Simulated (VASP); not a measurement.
Level of theory: LDA (Ceperley-Alder, Perdew-Zunger), VASP's LDA PAW potentials (set 64) (plane waves; VASP). For the first row: Numerical set-up: 400 eV cut-off, 10×10×10 Γ-centred mesh, tetrahedra with Blöchl corrections, potentials Mg Se.

| system | energy (eV/atom) |
|---|---|
| MgSe (space group Fm-3m) | -4.3008 |
| Mg (hcp) | -1.8102 |
| Se (trig) | -4.1591 |

The references are the elements' solids at the same level; no temperature or zero-point terms are added.

Problem. What is the formation energy per atom of MgSe?

Solution. The references average (1×(-1.8102) + 1×(-4.1591))/2 = -2.9846 eV, so the formation energy is -4.3008 − (-2.9846) = -1.316 eV/atom.
